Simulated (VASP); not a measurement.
**Input and output of a VASP PBE single-point calculation on CsSrBr3 (strained cubic perovskite)**

INCAR

```
SIGMA = 0.02
LASPH = .TRUE.
LWAVE = .FALSE.
NELM = 120
IBRION = -1
NSW = 0
NBANDS = 28
LELF = .TRUE.
EDIFF = 1E-7
GGA = PE
ISIF = 2
ISMEAR = -1
LREAL = .FALSE.
PREC = Accurate
LCHARG = .TRUE.
ENCUT = 520
```

KPOINTS

```
KPOINTS created by Atomic Simulation Environment
0
Gamma
4 4 4
0 0 0
```

KPOINTS_OPT

```
special points
4
Reciprocal
0.0000000000 0.0000000000 0.0000000000 1
0.0000000000 0.5000000000 0.0000000000 1
0.5000000000 0.5000000000 0.0000000000 1
0.5000000000 0.5000000000 0.5000000000 1
```

POSCAR

```
Cs Sr Br
 1.0000000000000000
     6.0536296592000003    0.0000000000000000    0.0000000000000000
     0.0000000000000000    6.0536296592000003    0.0000000000000000
     0.0000000000000000    0.0000000000000000    6.0536296592000003
 Cs  Sr  Br
   1   1   3
Cartesian
  0.0000000000000000  0.0000000000000000  0.0000000000000000
  3.0268148296000001  3.0268148296000001  3.0268148296000001
  3.0268148296000001  3.0268148296000001  0.0000000000000000
  3.0268148296000001  0.0000000000000000  3.0268148296000001
  0.0000000000000000  3.0268148296000001  3.0268148296000001
```

VASP ran with the recommended PBE PAW datasets (40 valence electrons in the cell).

Command

```
mpirun -np 1 vasp_std
```

From OUTCAR

```
k-points           NKPTS =     10   k-points in BZ     NKDIM =     10   number of bands    NBANDS=     28

   NELECT =      40.0000    total number of electrons

   dimension x,y,z NGX =    48 NGY =   48 NGZ =   48
   dimension x,y,z NGXF=    96 NGYF=   96 NGZF=   96

  energy-cutoff  :      520.00
  volume of cell :      221.84
      direct lattice vectors                 reciprocal lattice vectors
     6.053629659  0.000000000  0.000000000     0.165190151  0.000000000  0.000000000
     0.000000000  6.053629659  0.000000000     0.000000000  0.165190151  0.000000000
     0.000000000  0.000000000  6.053629659     0.000000000  0.000000000  0.165190151

 k-points in reciprocal lattice and weights: KPOINTS created by Atomic Simulation Env
   0.00000000  0.00000000  0.00000000       0.016
   0.25000000  0.00000000  0.00000000       0.094
   0.50000000  0.00000000  0.00000000       0.047
   0.25000000  0.25000000  0.00000000       0.188
   0.50000000  0.25000000  0.00000000       0.188
   0.50000000  0.50000000  0.00000000       0.047
   0.25000000  0.25000000  0.25000000       0.125
   0.50000000  0.25000000  0.25000000       0.188
   ...

 E-fermi :  -0.8280

 k-point     1 :       0.0000    0.0000    0.0000
  band No.  band energies     occupation
      1     -34.5568      2.00000
      2     -21.3714      2.00000
      3     -16.6130      2.00000
      4     -16.6130      2.00000
      5     -16.6130      2.00000
      6     -14.0195      2.00000
      7     -13.8486      2.00000
      8     -13.8486      2.00000
      9      -8.1484      2.00000
     10      -8.1484      2.00000
     11      -8.1484      2.00000
     12      -2.5419      2.00000
     13      -2.5419      2.00000
     14      -2.5419      2.00000
     15      -1.7689      2.00000
     16      -1.7689      2.00000
     17      -1.7689      2.00000
     18      -1.5743      2.00000
     19      -1.5743      2.00000
     20      -1.5743      2.00000
     21       2.7870      0.00000
     22       3.7892      0.00000
     23       3.7892      0.00000
     24       3.7892      0.00000
     25       4.3582      0.00000
     26       4.3582      0.00000
     27       5.3436      0.00000
     28       5.4761      0.00000

 k-point     2 :       0.2500    0.0000    0.0000
  band No.  band energies     occupation
      1     -34.5568      2.00000
      2     -21.3711      2.00000
      3     -16.6649      2.00000
      4     -16.6127      2.00000
      5     -16.6127      2.00000
      6     -13.9822      2.00000
      7     -13.8480      2.00000
      8     -13.7779      2.00000
      9      -8.1470      2.00000
     10      -8.1455      2.00000
     11      -8.1455      2.00000
     12      -2.7289      2.00000
     13      -2.4958      2.00000
     14      -2.4958      2.00000
     15      -1.9370      2.00000
     16      -1.8624      2.00000
     17      -1.8624      2.00000
     18      -1.8225      2.00000
     19      -1.6320      2.00000
     20      -1.6320      2.00000
     21       3.3720      0.00000
     22       3.9005      0.00000
     23       4.2753      0.00000
     24       4.2753      0.00000
     25       4.6236      0.00000
     26       4.7488      0.00000
     27       5.4319      0.00000
     28       5.4809      0.00000

 k-point     3 :       0.5000    0.0000    0.0000
  band No.  band energies     occupation
      1     -34.5567      2.00000
      2     -21.3708      2.00000
      3     -16.7138      2.00000
      4     -16.6124      2.00000
      5     -16.6124      2.00000
      6     -13.9667      2.00000
      7     -13.8473      2.00000
      8     -13.6870      2.00000
      9      -8.1455      2.00000
     10      -8.1426      2.00000
     11      -8.1426      2.00000
     12      -2.9593      2.00000
     13      -2.4286      2.00000
     14      -2.4286      2.00000
     15      -2.1802      2.00000
     16      -1.9906      2.00000
     17      -1.9906      2.00000
     18      -1.8738      2.00000
     19      -1.6702      2.00000
     20      -1.6702      2.00000
     21       4.0414      0.00000
     22       4.3546      0.00000
     23       4.4447      0.00000
     24       5.0053      0.00000
     25       5.0053      0.00000
     26       5.2665      0.00000
     27       5.4642      0.00000
     28       5.5733      0.00000

 k-point     4 :       0.2500    0.2500    0.0000
  band No.  band energies     occupation
      1     -34.5567      2.00000
      2     -21.3708      2.00000
      3     -16.6649      2.00000
      4     -16.6644      2.00000
      5     -16.6124      2.00000
      6     -13.9370      2.00000
      7     -13.7942      2.00000
      8     -13.7672      2.00000
      9      -8.1531      2.00000
     10      -8.1442      2.00000
     11      -8.1426      2.00000
     12      -2.8719      2.00000
     13      -2.5284      2.00000
     14      -2.4406      2.00000
     15      -2.2857      2.00000
     16      -1.9143      2.00000
     17      -1.9065      2.00000
     18      -1.8172      2.00000
     19      -1.7388      2.00000
     20      -1.5976      2.00000
     21       3.8359      0.00000
     22       4.3473      0.00000
     23       4.3782      0.00000
     24       4.5345      0.00000
     25       5.0274      0.00000
     26       5.1013      0.00000
     27       5.4676      0.00000
     28       5.9077      0.00000

 k-point     5 :       0.5000    0.2500    0.0000
  band No.  band energies     occupation
      1     -34.5566      2.00000
      2     -21.3705      2.00000
      3     -16.7135      2.00000
      4     -16.6644      2.00000
      5     -16.6121      2.00000
      6     -13.9207      2.00000
      7     -13.7821      2.00000
      8     -13.6874      2.00000
      9      -8.1518      2.00000
     10      -8.1504      2.00000
     11      -8.1397      2.00000
     12      -3.0837      2.00000
     13      -2.5330      2.00000
     14      -2.5008      2.00000
     15      -2.3544      2.00000
     16      -2.0184      2.00000
     17      -1.9770      2.00000
     18      -1.8505      2.00000
     19      -1.8191      2.00000
     20      -1.5364      2.00000
     21       4.4677      0.00000
     22       4.6910      0.00000
     23       4.7920      0.00000
     24       4.9899      0.00000
     25       5.1963      0.00000
     26       5.6104      0.00000
     27       5.7109      0.00000
     28       5.8868      0.00000

 k-point     6 :       0.5000    0.5000    0.0000
  band No.  band energies     occupation
      1     -34.5566      2.00000
      2     -21.3703      2.00000
      3     -16.7133      2.00000
      4     -16.7133      2.00000
      5     -16.6119      2.00000
      6     -13.9053      2.00000
      7     -13.6877      2.00000
      8     -13.6877      2.00000
      9      -8.1580      2.00000
     10      -8.1580      2.00000
     11      -8.1367      2.00000
     12      -3.2731      2.00000
     13      -2.6811      2.00000
     14      -2.6129      2.00000
     15      -2.1980      2.00000
     16      -2.0457      2.00000
     17      -2.0457      2.00000
     18      -1.9403      2.00000
     19      -1.9403      2.00000
     20      -1.3660      2.00000
     21       4.8614      0.00000
     22       4.9893      0.00000
     23       4.9893      0.00000
     24       5.3815      0.00000
     25       5.6929      0.00000
     26       5.7282      0.00000
     27       5.8716      0.00000
     28       5.8716      0.00000

 k-point     7 :       0.2500    0.2500    0.2500
  band No.  band energies     occupation
      1     -34.5566      2.00000
      2     -21.3706      2.00000
      3     -16.6650      2.00000
      4     -16.6640      2.00000
      5     -16.6640      2.00000
      6     -13.8551      2.00000
      7     -13.7663      2.00000
      8     -13.7663      2.00000
      9      -8.1553      2.00000
     10      -8.1553      2.00000
     11      -8.1412      2.00000
     12      -3.0060      2.00000
     13      -2.5055      2.00000
     14      -2.5055      2.00000
     15      -2.3351      2.00000
     16      -2.1956      2.00000
     17      -2.1956      2.00000
     18      -1.6289      2.00000
     19      -1.6289      2.00000
     20      -1.5722      2.00000
     21       4.0622      0.00000
     22       4.5660      0.00000
     23       4.5660      0.00000
     24       4.7474      0.00000
     25       5.4249      0.00000
     26       5.4249      0.00000
     27       6.1311      0.00000
     28       6.1422      0.00000

 ...

  Total       -0.2740971     -0.2740971     -0.2740971      0.0000000     -0.0000000     -0.0000000
  in kB       -1.9795545     -1.9795545     -1.9795545      0.0000000     -0.0000000     -0.0000000
  external PRESSURE =      -1.9795545 kB  Pullay stress =       0.0000000 kB

 POSITION                                       TOTAL-FORCE (eV/Angst)
 -----------------------------------------------------------------------------------
      0.00000      0.00000      0.00000         0.000000      0.000000      0.000000
      3.02681      3.02681      3.02681         0.000000      0.000000      0.000000
      3.02681      3.02681      0.00000         0.000000      0.000000      0.000000
      3.02681      0.00000      3.02681         0.000000      0.000000      0.000000
      0.00000      3.02681      3.02681         0.000000      0.000000      0.000000
 -----------------------------------------------------------------------------------
    total drift:                                0.000000     -0.000000     -0.000000

  FREE ENERGIE OF THE ION-ELECTRON SYSTEM (eV)
  ---------------------------------------------------
  free  energy   TOTEN  =       -17.5077705356 eV

  energy  without entropy=      -17.5077705356  energy(sigma->0) =      -17.50777054
```

The gap between bands v and c is 4.14 eV. The least direct gap is 4.36 eV and the pressure is -0.2 GPa.

Band v is the last that the valence electrons fill when counted band by band, and c is the next.

The run took about 80 s on one core of a shared host (Intel Xeon Platinum 8488C) and held 0.36 GiB at most.
